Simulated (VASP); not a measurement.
A convergence study with VASP on CdSe (space group no. 216 when undisturbed): a few settings are varied, all else stays as given below, so the limit is that of these other settings. One atom is moved off its site, so that forces are finite.

```
CELL_PARAMETERS angstrom
      0.00000     3.04013     3.04013
      3.04013     0.00000     3.04013
      3.04013     3.04013     0.00000
ATOMIC_POSITIONS crystal
  Cd 0.00475 0.00475 0.00475
  Se 0.25000 0.25000 0.25000
```

All values below come from LDA (Ceperley-Alder, Perdew-Zunger), VASP's LDA PAW potentials (set 64) (plane waves; VASP). The last row used: 300 eV cut-off, 7×7×7 Γ-centred mesh, Fermi-Dirac smearing of 0.020 eV, potentials Cd Se. SIGMA is the Fermi-Dirac width in eV, and E is VASP's energy extrapolated to zero smearing (the mean of the energies with and without the entropy term), not the free energy.

| setting | E (eV/atom) | pressure (GPa) | irreducible k-points |
|---|---|---|---|
| SIGMA = 1.0 | … | … | 44 |
| SIGMA = 0.5 | -3.3451 | -0.95 | 44 |
| SIGMA = 0.2 | -3.3721 | -1.42 | 44 |
| SIGMA = 0.1 | … | … | 44 |
| SIGMA = 0.02 | -3.3724 | -1.46 | 44 |

Problem. What belongs in the gaps?

Solution. 
- SIGMA = 1.0, E (eV/atom): -3.1820
- SIGMA = 1.0, pressure (GPa): 1.76
- SIGMA = 0.1, E (eV/atom): -3.3723
- SIGMA = 0.1, pressure (GPa): -1.45

Left out are rungs that failed or repeat a setting and relaxations that didn't move; long series are thinned to 24 rows.

The structure is a typed CdSe crystal (space group no. 216). The cell was not relaxed at this level, and the Cd atom is displaced from its ideal site.
